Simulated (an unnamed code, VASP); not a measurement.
# PbO in two plane-wave programs, part 2 of 2

One calculation is typed for both programs; each brings its own data sets. How far apart do they land? Of the first pair: The structure shown is the start of the unnamed-code relaxation below; VASP solves that cell, so the two are compared at the walk's first step.

VASP 6.6.1 and the unnamed code.

So far: The starting structure; the unnamed code: relaxation, PBE; VASP: single point, PBE, start cell, pair 1.

### Step 3. VASP: single point, PBE, start cell, pair 1 (continued)

Level of this step: PBE; plane waves and PAW (Pb_d, O) (VASP).

Numbers of over 12 decimals in the logs are rounded to 6 here.

From OUTCAR (step 3):

```text
ion  position               nearest neighbor table
   1  0.333  0.667  0.493-   2 1.94   2 1.94   2 1.94
   2  0.667  0.333  0.507-   1 1.94   1 1.94   1 1.94

  LATTYP: Found a hexagonal cell.
 ALAT       =     3.2921300000
 C/A-ratio  =     8.5051319359

 Subroutine GETGRP returns: Found  6 space group operations
 (whereof  6 operations were pure point group operations)

The static configuration has the point symmetry C_3v.

 Found     12 irreducible k-points:

   k-points           NKPTS =     12   k-points in BZ     NKDIM =     12   number of bands    NBANDS=     16

   dimension x,y,z NGX =    24 NGY =   24 NGZ =  210
   dimension x,y,z NGXF=    48 NGYF=   48 NGZF=  420

   ENCUT  =  520.0 eV  38.22 Ry    6.18 a.u.   6.12  6.12 52.06*2*pi/ulx,y,z

   NELECT =      20.0000    total number of electrons

 k-points in reciprocal lattice and weights: Automatic mesh
   0.00000000  0.00000000  0.00000000       0.012
   0.11111111  0.00000000  0.00000000       0.074
   0.22222222  0.00000000  0.00000000       0.074
   0.33333333  0.00000000  0.00000000       0.074
   0.44444444  0.00000000  0.00000000       0.074
   0.11111111  0.11111111  0.00000000       0.074
   0.22222222  0.11111111  0.00000000       0.148
   0.33333333  0.11111111  0.00000000       0.148
   0.44444444  0.11111111  0.00000000       0.074
   0.22222222  0.22222222  0.00000000       0.074
   0.33333333  0.22222222  0.00000000       0.148
   0.33333333  0.33333333  0.00000000       0.025

 dipolmoment           0.000000      0.000000     -0.075158 electrons x Angstroem

 average (electrostatic) potential at core
       1 -99.1433       2 -78.7522

 E-fermi :  -1.1474

 k-point     1 :       0.0000    0.0000    0.0000
  band No.  band energies     occupation
    ...
      6     -18.3141      2.00000
      7      -9.0691      2.00000
      8      -6.1105      2.00000
      9      -5.9455      2.00000
     10      -5.9455      2.00000
     11      -0.8643      0.00000
     12       0.3587      0.00000
     13       1.0022      0.00000
     14       1.6839      0.00000
     15       2.2275      0.00000
    ...

 k-point     2 :       0.1111    0.0000    0.0000
  band No.  band energies     occupation
    ...
      6     -18.2376      2.00000
      7      -9.0564      2.00000
      8      -7.2257      2.00000
      9      -6.2039      2.00000
     10      -4.8915      2.00000
     11      -0.7522      0.00000
     12       0.6044      0.00000
     13       1.2311      0.00000
     14       1.9006      0.00000
     15       2.4413      0.00000
    ...

 k-point     3 :       0.2222    0.0000    0.0000
  band No.  band energies     occupation
    ...
      6     -18.0483      2.00000
      7      -9.7463      2.00000
      8      -7.7118      2.00000
      9      -6.8423      2.00000
     10      -3.8381      2.00000
     11      -0.4803      0.00000
     12       1.3106      0.00000
     13       1.9136      0.00000
     14       2.5291      0.00000
     15       3.0404      0.00000
    ...

  Total       21.0437605     21.0437574      2.6976657      0.0000000      0.0000000      0.0000000
  in kB      128.2895699    128.2895508     16.4458424      0.0000000      0.0000000      0.0000000
  external PRESSURE =      91.0083210 kB  Pullay stress =       0.0000000 kB

  energy-cutoff  :      520.00
  volume of cell :      262.81
      direct lattice vectors                 reciprocal lattice vectors
     3.292130000  0.000000000  0.000000000     0.303754712  0.175372878  0.000000000
    -1.646065000  2.851068000  0.000000000     0.000000000  0.350745756  0.000000000
     0.000000000  0.000000000 28.000000000     0.000000000  0.000000000  0.035714286

 POSITION                                       TOTAL-FORCE (eV/Angst)
 -----------------------------------------------------------------------------------
     -0.00000      1.90071     13.80000         0.000000     -0.000000     -6.846672
      1.64607      0.95036     14.20000        -0.000000      0.000000      6.846672
 -----------------------------------------------------------------------------------
    total drift:                               -0.000000      0.000009     -0.000058

  FREE ENERGIE OF THE ION-ELECTRON SYSTEM (eV)
  ---------------------------------------------------
  free  energy   TOTEN  =        -6.6596425848 eV

  energy  without entropy=       -6.6596425736  energy(sigma->0) =       -6.65964258

 vacuum level on the upper side and lower side of the slab         0.761         2.210

 total charge
# of ion       s       p       d       tot
------------------------------------------
    1        1.375   0.986  10.011  12.372
    2        1.627   3.580   0.000   5.207
--------------------------------------------------
tot          3.002   4.567  10.011  17.580

[... 3 further parts left out ...]
```

### Step 4. Differences

Known differences besides the potentials themselves: the unnamed code cuts the interaction across the vacuum, VASP repeats the sheet with a dipole correction (LDIPOL); the cutoff is 420 eV in the unnamed code and 520 eV in VASP. Total energies have different zeros and are not compared.

Forces (eV/Å; atoms numbered as in POSCAR):

```csv
atom,"unnamed code x, y, z","VASP x, y, z"
Pb1,"0.000, 0.000, -6.829","0.000, 0.000, -6.847"
O2,"0.000, 0.000, 6.829","0.000, 0.000, 6.847"
```

The forces differ by 10.0 meV/Å r.m.s., which is 0.3 % of the r.m.s. force of 3.953 eV/Å (both taken over all components). Where the cell holds vacuum, a pressure given here is an average over it and none of the material.

### Step 5. The unnamed code: relaxation, PBE

This run makes the geometry at which the two programs are then compared.

The structure compared here is the end of the unnamed-code relaxation.

This is the run of step 2 again, met here at its other cell.

### Step 6. VASP: single point, PBE, relaxed cell, pair 2

The same cell, functional, mesh and smearing now go to VASP, with its own data sets.

Input file INCAR:

```
SYSTEM = PbO
PREC = Accurate
ENCUT = 520
EDIFF = 1E-06
NELM = 120
ISMEAR = -1
SIGMA = 0.02
LREAL = .FALSE.
ALGO = Normal
GGA = PE
NBANDS = 16
LORBIT = 11
LWAVE = .FALSE.
LCHARG = .FALSE.
ISIF = 2
LDIPOL = .TRUE.
IDIPOL = 3
DIPOL = 0.5 0.5 0.5
LVHAR = .TRUE.
LASPH = .TRUE.
GGA_COMPAT = .FALSE.
EFERMI = MIDGAP
NELMDL = -8
```

Input file POSCAR:

```
PbO
1.0
    3.6168750050      0.0000000000      0.0000000000
   -1.8084375025      3.1323056367      0.0000000000
    0.0000000000      0.0000000000     28.0000000000
Pb O
1 1
Direct
    0.3333333333      0.6666666667      0.4835927757
    0.6666666667      0.3333333333      0.5164072243
```

Input file KPOINTS:

```
Automatic mesh
0
Gamma
9 9 1
0 0 0
```

PAW data sets: Pb_d and O (PBE family, release 64).

Run with:

```sh
> mpirun -np 1 vasp_std
```

The program printed:

```text
[... set-up lines as in an earlier step ...]
 entering main loop
       N       E                     dE             d eps       ncg     rms          rms(c)
DAV:   1     0.183945557132E+03    0.18395E+03   -0.76353E+03   424   0.887E+02
DAV:   2     0.186966459545E+02   -0.16525E+03   -0.16116E+03   496   0.255E+02
DAV:   3    -0.118942564131E+02   -0.30591E+02   -0.30330E+02   480   0.117E+02
DAV:   4    -0.128376786428E+02   -0.94342E+00   -0.94301E+00   472   0.294E+01
[...]
DAV:  24    -0.100829201742E+02   -0.39753E-05   -0.20227E-07   312   0.176E-03    0.507E-04
DAV:  25    -0.100829216572E+02   -0.14830E-05   -0.49700E-08   328   0.178E-03    0.870E-05
DAV:  26    -0.100829222952E+02   -0.63799E-06   -0.15889E-08   312   0.787E-04
   1 F= -.10082922E+02 E0= -.10082922E+02  d E =-.172299E-20
```

OUTCAR, selected parts (step 6):

```text
  Total        0.0467605      0.0467605     -0.0063415      0.0000000      0.0000000      0.0000000
  in kB        0.2361750      0.2361750     -0.0320292      0.0000000      0.0000000      0.0000000
  external PRESSURE =       0.1467736 kB  Pullay stress =       0.0000000 kB

 POSITION                                       TOTAL-FORCE (eV/Angst)
 -----------------------------------------------------------------------------------
     -0.00000      2.08820     13.54060         0.000000     -0.000000     -0.025694
      1.80844      1.04410     14.45940        -0.000000      0.000000      0.025694
 -----------------------------------------------------------------------------------
    total drift:                                0.000001     -0.000001     -0.000687

  FREE ENERGIE OF THE ION-ELECTRON SYSTEM (eV)
  ---------------------------------------------------
  free  energy   TOTEN  =       -10.0829222952 eV

  energy  without entropy=      -10.0829222952  energy(sigma->0) =      -10.08292230

[... 1 part as in an earlier step ...]

[... 2 further parts left out ...]
[key lines of the parts left out:]
E-fermi :  -3.6405
```

### Step 7. Differences

The two programs side by side:

```
              quantity  unnamed  VASP  difference
gap on the k mesh (eV)   1.772  1.759      +0.013
```

The largest component of a force difference here is 22 meV/Å. A gap on the mesh is an upper bound, since the band edges may lie between its points; neither run holds spin-orbit coupling, which can move the band edges of a compound of Pb. Where the cell holds vacuum, a pressure given here is an average over it and none of the material.

### Step 8. Results

```yaml
r_m_s_force_difference_single_point_pbe_start_cell_pair_1: 0.25 % of the r.m.s. force
r_m_s_force_difference_single_point_pbe_relaxed_cell_pair_2: 13 meV/Å
```

**Reading.** The r.m.s. force difference is 13 meV/Å (single point, PBE, relaxed cell, pair 2), beyond the 12 meV/Å picked in this series as the mark of a large difference. What causes the difference of the single point, PBE, relaxed cell, pair 2 pair stays open here. Such differences can come from data sets, numerical settings and the points named under the comparisons, not from the functional's error against experiment.

[Lines on the potential files, build, host, timing and source positions are cut from VASP's logs without a mark.]

[Logs are printed without paths, hosts, clocks, repeated set-up lines and the standing remarks that a program may print on its own settings, such as how far it seeks lower states.]

[Hosts, paths, dates, database ids (printed as entryN), source tags and the programs' standing remarks are cut or masked in the printed files.]

[VASP runs that did not converge can be left out without a line of their own.]
